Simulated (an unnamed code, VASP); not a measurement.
# Cross-check of CrTe2 (1H CrTe2 monolayer) between VASP and the unnamed code, part 2 of 2

One calculation is typed for both programs; each brings its own data sets. How far apart do they land? Of the first pair: The structure shown is the start of the unnamed-code relaxation below; VASP solves that cell, so the two are compared at the walk's first step.

VASP 6.6.1 and the unnamed code.

So far. Step 4 (Differences): The forces differ by 4.7 meV/Å r.m.s., which is 0.6 % of the r.m.s. force of 0.819 eV/Å (both taken over all components). Where the cell holds vacuum, a pressure given here is an average over it and none of the material. Step 5 (unnamed code: relaxation, PBEsol): This is the run of step 2 again, met here at its other cell.

## 6. VASP: single point, PBEsol, relaxed cell, pair 2

Level of this step: PBEsol, no spin polarisation; plane waves and PAW (Cr_pv, Te) (VASP).

The same cell, functional, mesh and smearing now go to VASP, with its own data sets.

Contents of INCAR:

```
SYSTEM = CrTe2
PREC = Accurate
ENCUT = 400
EDIFF = 1E-06
NELM = 120
ISMEAR = 0
SIGMA = 0.1
LREAL = .FALSE.
ALGO = Normal
GGA = PS
NBANDS = 18
LASPH = .TRUE.
LORBIT = 11
LWAVE = .FALSE.
LCHARG = .FALSE.
ISIF = 2
LDIPOL = .TRUE.
IDIPOL = 3
DIPOL = 0.5 0.5 0.268
LVHAR = .TRUE.
GGA_COMPAT = .FALSE.
EFERMI = MIDGAP
NELMDL = -8
```

Contents of POSCAR:

```
CrTe2
1.0
    3.4139479290      0.0000000000      0.0000000000
   -1.7069739645      2.9565656338      0.0000000000
    0.0000000000      0.0000000000     30.9999996720
Cr Te
1 2
Direct
    0.0000000000      0.0000000000      0.2677419383
    0.3333333333      0.6666666667      0.3225449781
    0.3333333333      0.6666666667      0.2129388985
```

Contents of KPOINTS:

```
Automatic mesh
0
Gamma
6 6 1
0 0 0
```

PAW data sets: Cr_pv and Te (PBE family, release 64).

Started as:

```
mpirun -np 1 vasp_std
```

Numbers of over 12 decimals in the logs are rounded to 6 here.

What it wrote:

```text
[banner, memory and clock lines left out]
running    1 mpi-ranks, on    1 nodes
[...]
[... a notice as in an earlier step ...]

 LDA part: xc-table for (Slater+PW92), standard interpolation
 POSCAR, INCAR and KPOINTS ok, starting setup
[...]
entering main loop
       N       E                     dE             d eps       ncg     rms          rms(c)
DAV:   1     0.121344297589E+03    0.12134E+03   -0.96809E+03   332   0.788E+02
DAV:   2    -0.120360300447E+02   -0.13338E+03   -0.13137E+03   366   0.218E+02
DAV:   3    -0.191977288261E+02   -0.71617E+01   -0.71387E+01   326   0.490E+01
DAV:   4    -0.194105991373E+02   -0.21287E+00   -0.21281E+00   378   0.791E+00
[...]
DAV:  25    -0.175242278733E+02   -0.15197E-05   -0.33896E-08   152   0.109E-03    0.782E-04
DAV:  26    -0.175242295495E+02   -0.16762E-05   -0.64441E-08   152   0.150E-03    0.703E-04
DAV:  27    -0.175242301762E+02   -0.62676E-06   -0.17210E-08   150   0.775E-04
   1 F= -.17524230E+02 E0= -.17524230E+02  d E =-.134354E-05
```

Hardware: 1 MPI rank of Intel Xeon Platinum 8488C (Sapphire Rapids), shared host.

From OUTCAR (step 6):

```text
  Total       -0.1177568     -0.1177568     -0.0762578      0.0000000      0.0000000      0.0000000
  in kB       -0.6029625     -0.6029625     -0.3904710      0.0000000      0.0000000      0.0000000
  external PRESSURE =      -0.5321320 kB  Pullay stress =       0.0000000 kB

 POSITION                                       TOTAL-FORCE (eV/Angst)
 -----------------------------------------------------------------------------------
      0.00000      0.00000      8.30000         0.000000     -0.000000     -0.000000
     -0.00000      1.97104      9.99889        -0.000000      0.000000      0.013562
     -0.00000      1.97104      6.60111        -0.000000      0.000000     -0.013562
 -----------------------------------------------------------------------------------
    total drift:                                0.000001     -0.000000     -0.000016

  FREE ENERGIE OF THE ION-ELECTRON SYSTEM (eV)
  ---------------------------------------------------
  free  energy   TOTEN  =       -17.5242301762 eV

  energy  without entropy=      -17.5242288327  energy(sigma->0) =      -17.52422950

[... 1 part as in an earlier step ...]

[... 2 further parts left out ...]
[key lines of the parts left out:]
E-fermi :  -1.7705
```

The run ends at a pressure of -0.05 GPa, with forces up to 0.014 eV/Å.

## 7. Comparison

What differs besides the data sets and the points named for the pairs above, as far as they apply: the data sets hold 46 valence electrons in the unnamed code (on its default PAW (the set named soft_2) files) and 24 in VASP. Total energies have different zeros and are not compared.

Compared:

| quantity | unnamed code | VASP | difference |
| --- | --- | --- | --- |
| gap on the k mesh (eV) | 0.584 | 0.581 | +0.003 |

The largest component of a force difference here is 14 meV/Å. A gap on the mesh is an upper bound, since the band edges may lie between its points. Where the cell holds vacuum, a pressure given here is an average over it and none of the material.

## 8. The unnamed code: relaxation, PBEsol

This run makes the geometry at which the two programs are then compared.

The structure compared here is the end of the unnamed-code relaxation.

Contents of input.yaml:

```yaml
crystal:
  lattice:
    - [3.413947929, 0.0, 0.0]
    - [-1.7069739645, 2.9565656338, 0.0]
    - [0.0, 0.0, 30.999999672]
  atoms:
    - { symbol: Cr, position: [0.0, 0.0, 0.2677419383] }
    - { symbol: Te, position: [0.3333333333, 0.6666666667, 0.3225449781] }
    - { symbol: Te, position: [0.3333333333, 0.6666666667, 0.2129388985] }
  periodic: [true, true, false]
kpoints:
  mp_grid: { grid: [9, 9, 1] }
hamiltonian:
  xc: pbesol
scf:
  occupations: { method: gaussian, width: 0.02 }
output:
  forces: true
  stress: true
  eigenvalues: true
relax:
  adjacent_minimum: "off"
  f_tol: 0.005
  max_steps: 80
  cell: { stress_2d_tol: 0.02 }
```

Started as:

```
dft run input.yaml --threads 4 --pin off --max-ram 16384MiB --backend cpu --events-out ev --progress --plain --runs-dir out
```

What it wrote:

```text
[...]
Crystal: 3 atoms, lattice volume = 312.900 Å³
Basis set: ecut = 420 eV, 6115 PW (Γ), exchange–correlation on 48×48×432 points (8 copies of the dense FFT grid, shifted against one another)
Bands: 28, of which v1, the nominal top of the filled ones, is band 23 counted from 1 (22 counted from 0)
Symmetry: 12 space group operations
[...]
k-points: 12 of 81 (time reversal used)
[...]
--- Relaxed structure (3 steps of the walk, 2 accepted, 1 SCFs on fresh bases) ---
[...]
cell:  # Å, volume = 312.9619 Å³
    - [3.414284, 0, 0.0]
    - [-1.707142, 2.956856, 0.0]
    - [0.0, 0.0, 30.999999672]
  atoms:
    - { symbol: Cr, position: [0.0, -2.8783559898885975e-17, 0.2677419383] }
    - { symbol: Te, position: [0.333333, 0.666667, 0.322527] }
    - { symbol: Te, position: [0.333333, 0.666667, 0.212957] }
[key lines of the parts left out:]
SCF converged after 10 iterations
Free energy (F): -17152.449273 eV
Fermi energy:    -4.565804 eV
P = ½ c Tr σ = 0.0011 N/m
```

Wall time 16 s (4 threads of Arm Neoverse V1, shared host); peak memory 0.61 GiB.

## 9. VASP: single point, PBEsol, relaxed cell, pair 3

The same cell, functional, mesh and smearing now go to VASP, with its own data sets.

Changes to INCAR since step 6:

```diff
@@ -6,3 +6,3 @@
 ISMEAR = 0
-SIGMA = 0.1
+SIGMA = 0.02
 LREAL = .FALSE.
```

Contents of POSCAR:

```
CrTe2
1.0
    3.4142837058      0.0000000000      0.0000000000
   -1.7071418529      2.9568564249      0.0000000000
    0.0000000000      0.0000000000     30.9999996720
Cr Te
1 2
Direct
    0.0000000000      0.0000000000      0.2677419383
    0.3333333333      0.6666666667      0.3225271575
    0.3333333333      0.6666666667      0.2129567191
```

Contents of KPOINTS:

```
Automatic mesh
0
Gamma
9 9 1
0 0 0
```

Started as:

```
mpirun -np 1 vasp_std
```

What it wrote:

```text
[... set-up lines as in an earlier step ...]
 entering main loop
       N       E                     dE             d eps       ncg     rms          rms(c)
DAV:   1     0.121661976920E+03    0.12166E+03   -0.95000E+03   560   0.786E+02
DAV:   2    -0.111257278261E+02   -0.13279E+03   -0.13048E+03   610   0.213E+02
DAV:   3    -0.191802503409E+02   -0.80545E+01   -0.80181E+01   548   0.510E+01
DAV:   4    -0.194129387061E+02   -0.23269E+00   -0.23259E+00   658   0.833E+00
[...]
DAV:  25    -0.175271068868E+02   -0.36609E-05   -0.71786E-08   306   0.877E-04    0.840E-04
DAV:  26    -0.175271084752E+02   -0.15885E-05   -0.52457E-08   288   0.132E-03    0.550E-04
DAV:  27    -0.175271090921E+02   -0.61686E-06   -0.11244E-08   256   0.464E-04
   1 F= -.17527109E+02 E0= -.17527109E+02  d E =-.129084E-95
```

Parts of OUTCAR (step 9):

```text
  Total       -0.1129435     -0.1129435     -0.0764321      0.0000000     -0.0000000      0.0000000
  in kB       -0.5782031     -0.5782031     -0.3912864      0.0000000     -0.0000000      0.0000000
  external PRESSURE =      -0.5158976 kB  Pullay stress =       0.0000000 kB

 POSITION                                       TOTAL-FORCE (eV/Angst)
 -----------------------------------------------------------------------------------
      0.00000      0.00000      8.30000        -0.000000      0.000000      0.000000
     -0.00000      1.97124      9.99834         0.000000     -0.000000      0.013840
     -0.00000      1.97124      6.60166         0.000000      0.000000     -0.013840
 -----------------------------------------------------------------------------------
    total drift:                                0.000001     -0.000000     -0.000009

  FREE ENERGIE OF THE ION-ELECTRON SYSTEM (eV)
  ---------------------------------------------------
  free  energy   TOTEN  =       -17.5271090921 eV

  energy  without entropy=      -17.5271090921  energy(sigma->0) =      -17.52710909

[... 3 further parts left out ...]
[key lines of the parts left out:]
E-fermi :  -1.7701
```

The run ends at a pressure of -0.05 GPa, with forces up to 0.014 eV/Å.

## 10. Side by side

What differs besides the data sets and the points named for the pairs above, as far as they apply: the data sets hold 46 valence electrons in the unnamed code (on its default PAW (the set named soft_2) files) and 24 in VASP. Total energies have different zeros and are not compared.

Compared:

| quantity | unnamed code | VASP | difference |
| --- | --- | --- | --- |
| gap on the k mesh (eV) | 0.587 | 0.584 | +0.003 |

The largest component of a force difference here is 14 meV/Å. A gap on the mesh is an upper bound, since the band edges may lie between its points. Where the cell holds vacuum, a pressure given here is an average over it and none of the material.

## 11. Results

* r.m.s. force difference (single point, PBEsol, start cell, pair 1): 0.57 % of the r.m.s. force
* difference in gap on the k mesh (single point, PBEsol, relaxed cell, pair 2): 0.0031 eV
* r.m.s. force difference (single point, PBEsol, relaxed cell, pair 2): 6.5 meV/Å
* difference in gap on the k mesh (single point, PBEsol, relaxed cell, pair 3): 0.0031 eV
* r.m.s. force difference (single point, PBEsol, relaxed cell, pair 3): 6.5 meV/Å

The r.m.s. force difference is 6.5 meV/Å (single point, PBEsol, relaxed cell, pair 2), within the 12 meV/Å picked in this series as the mark of a large difference. The data sets hold unlike numbers of valence electrons (46 in the unnamed code and 24 in VASP), so part of the differences may come from the potentials. Such differences can come from data sets, numerical settings and the points named under the comparisons, not from the functional's error against experiment.

[Lines on the potential files, build, host, timing and source positions are cut from VASP's logs without a mark.]

[Logs are printed without paths, hosts, clocks, repeated set-up lines and the standing remarks that a program may print on its own settings, such as how far it seeks lower states.]

[Hosts, paths, dates, database ids (printed as entryN), source tags and the programs' standing remarks are cut or masked in the printed files.]

[VASP runs that did not converge can be left out without a line of their own.]
